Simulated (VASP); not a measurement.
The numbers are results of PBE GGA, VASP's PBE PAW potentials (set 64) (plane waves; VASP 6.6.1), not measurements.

VASP ran on this input.

### INCAR
```
# general
SYSTEM =Fe
PREC   =Accurate
ENCUT  =400   # plane-wave cut-off (eV)
LREAL  =.FALSE.
LASPH  =.TRUE.   # aspherical one-centre terms

# electronic loop
EDIFF  =1E-6   # SCF stop (eV)
NELM   =100
ALGO   =Normal   # blocked Davidson
LMAXMIX=4

# smearing
ISMEAR =1
SIGMA  =0.1   # width (eV)

# functional
GGA    =PE

# spin
ISPIN  =2   # spin-polarised
MAGMOM =2.5
NUPDOWN=0

# ions
ISIF   =2   # forces and stress, cell fixed

# output
LWAVE  =.FALSE.
LCHARG =.FALSE.
LORBIT =10
```

File KPOINTS:
```
K-points
0
Gamma
16 16 16
```

**POSCAR**
```
Fe
1
   -1.4710440000     1.4414660000     1.4702820000
    1.4710440000    -1.4414660000     1.4702820000
    1.4710440000     1.4414660000    -1.4702820000
Fe
1
Direct
  0.0000000000   0.0000000000   0.0000000000
```

POTCAR, in this order: Fe (PBE.64 set). Program: vasp_std.

Question: What will the output report for the number of irreducible k-points (NKPTS), number of bands (NBANDS), largest plane-wave count, number of space-group operations, FFT grid (NGX, NGY, NGZ)?

Answer: 
```
Quantity                                      Result
--------------------------------------  ------------
number of irreducible k-points (NKPTS)           621
number of bands (NBANDS)                           9
largest plane-wave count                         236
number of space-group operations                   8
FFT grid (NGX, NGY, NGZ)                18 × 18 × 18
```

The crystal is bcc Fe with its cell strained to body-centred orthorhombic (Immm), which lowers the symmetry. The cell was not relaxed at this level. The run is one of a series of settings (NUPDOWN = 0 against the base run), some of them coarse on purpose.
